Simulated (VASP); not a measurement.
Calculation: optB86b-vdW, VASP's PBE PAW potentials (set 64) (plane waves; VASP).

A VASP calculation is set up with these files.

INCAR:
```
AGGAC = 0.0
ALGO = Normal
EDIFF = 1E-7
ENCUT = 520
GGA = MK
ICHARG = 11
ISMEAR = 0
LASPH = .True.
LCHARG = .False.
LMAXMIX = 4
LORBIT = 11
LREAL = .False.
LUSE_VDW = .True.
LWAVE = .False.
NELM = 100
PARAM1 = 0.1234
PARAM2 = 1.0
PREC = Accurate
SIGMA = 0.05
SYSTEM = Cu
```

KPOINTS:
```
k-points along high-symmetry lines
15
Line-mode
Reciprocal
  0.000000   0.000000   0.000000 ! GAMMA
  0.500000   0.000000   0.500000 ! X

  0.500000   0.000000   0.500000 ! X
  0.625000   0.250000   0.625000 ! U

  0.375000   0.375000   0.750000 ! K
  0.000000   0.000000   0.000000 ! GAMMA

  0.000000   0.000000   0.000000 ! GAMMA
  0.500000   0.500000   0.500000 ! L

  0.500000   0.500000   0.500000 ! L
  0.500000   0.250000   0.750000 ! W

  0.500000   0.250000   0.750000 ! W
  0.500000   0.000000   0.500000 ! X
```

### POSCAR
```
Cu
1.0
  0.0000000000   1.8004697731   1.8004697731
  1.8004697731   0.0000000000   1.8004697731
  1.8004697731   1.8004697731   0.0000000000
Cu
1
Cartesian
  0.0000000000   0.0000000000   0.0000000000
```

POTCAR, in this order: Cu (PBE.64 set). Program: vasp_std. Read from the step before: CHGCAR.

The run wrote:

OUTCAR:
```
 ion  position               nearest neighbor table
   1  0.000  0.000  0.000-
  LATTYP: Found a face centered cubic cell.
 ALAT       =     3.6009395462
 Subroutine PRICEL returns:
 Original cell was already a primitive cell.
 Subroutine GETGRP returns: Found 48 space group operations
The static configuration has the point symmetry O_h .
The dynamic configuration has the point symmetry O_h .
 Subroutine INISYM returns: Found 48 space group operations
   k-points           NKPTS =     90   k-points in BZ     NKDIM =     90   number of bands    NBANDS=      9
   number of dos      NEDOS =    301   number of ions     NIONS =      1
   total plane-waves  NPLWV =   8000
   dimension x,y,z NGX =    20 NGY =   20 NGZ =   20
   dimension x,y,z NGXF=    40 NGYF=   40 NGZF=   40
   ions per type =               1
   PREC   = accura    normal or accurate (medium, high low for compatibility)
   ISTART =      0    job   : 0-new  1-cont  2-samecut
   ICHARG =     11    charge: 1-file 2-atom 10-const
   ISPIN  =      1    spin polarized calculation?
   LNONCOLLINEAR =      F non collinear calculations
   LSORBIT =      F    spin-orbit coupling
   INIWAV =      1    electr: 0-lowe 1-rand  2-diag
   ENCUT  =  520.0 eV  38.22 Ry    6.18 a.u.   4.73  4.73  4.73*2*pi/ulx,y,z
   NELM   =    100;   NELMIN=  2; NELMDL= -5     # of ELM steps
...
```

File OSZICAR:
```
       N       E                     dE             d eps       ncg     rms          rms(c)
DAV:   1     0.401427306497E+02    0.40143E+02   -0.58404E+03  1668   0.209E+03
DAV:   2    -0.953062193919E+00   -0.41096E+02   -0.38495E+02  1622   0.198E+02
DAV:   3    -0.142496952973E+01   -0.47191E+00   -0.47087E+00  1976   0.299E+01
DAV:   4    -0.142818467377E+01   -0.32151E-02   -0.32150E-02  2022   0.223E+00
DAV:   5    -0.142822122372E+01   -0.36550E-04   -0.36550E-04  1970   0.184E-01
DAV:   6    -0.142822188679E+01   -0.66307E-06   -0.66310E-06  2018   0.246E-02
DAV:   7    -0.142822190102E+01   -0.14231E-07   -0.13737E-07  1884   0.284E-03
   1 F= -.14282219E+01 E0= -.14281244E+01  d E =-.195000E-03
```

File OUTCAR:
```
 val. band max:        8.6074894234   @ k =   0.5000   0.4107   0.5893

 cond. band min:       8.7155519940   @ k =   0.4643   0.0000   0.4643



 k-point     1 :       0.0000    0.0000    0.0000
  band No.  band energies     occupation
      1      -1.8259      2.00000
      2       4.5088      2.00000
      3       4.5088      2.00000
      4       4.5088      2.00000
      5       5.3447      2.00000
      6       5.3447      2.00000
      7      30.4161      0.00000
      8      32.9821      0.00000
      9      32.9821      0.00000

 k-point     2 :       0.0357    0.0000    0.0357
  band No.  band energies     occupation
      1      -1.7633      2.00000
      2       4.4900      2.00000
      3       4.5237      2.00000
      4       4.5237      2.00000
      5       5.3277      2.00000
      6       5.3516      2.00000
      7      30.1901      0.00000
      8      32.2785      0.00000
      9      32.3410      0.00000

 k-point     3 :       0.0714    0.0000    0.0714
  band No.  band energies     occupation
      1      -1.5763      2.00000
      2       4.4349      2.00000
      3       4.5684      2.00000
      4       4.5684      2.00000
      5       5.2780      2.00000
      6       5.3719      2.00000
      7      29.6492      0.00000
      8      31.0083      0.00000
      9      31.0505      0.00000

 k-point     4 :       0.1071    0.0000    0.1071
  band No.  band energies     occupation
      1      -1.2682      2.00000
      2       4.3467      2.00000
      3       4.6420      2.00000
      4       4.6420      2.00000
      5       5.2001      2.00000
      6       5.4047      2.00000
      7      28.9981      0.00000
      8      29.6659      0.00000
      9      29.6659      0.00000

 k-point     5 :       0.1429    0.0000    0.1429
  band No.  band energies     occupation
      1      -0.8451      2.00000
      2       4.2303      2.00000
      3       4.7431      2.00000
      4       4.7431      2.00000
...
```

The density is held fixed in this step, so its total energy and stress have no physical meaning.

The compound is Cu in the fcc structure. It was relaxed first. Cu is a metal: the printed val. band max and cond. band min are only the highest filled and lowest empty levels at the sampled k-points, and the distance between them is no band gap.
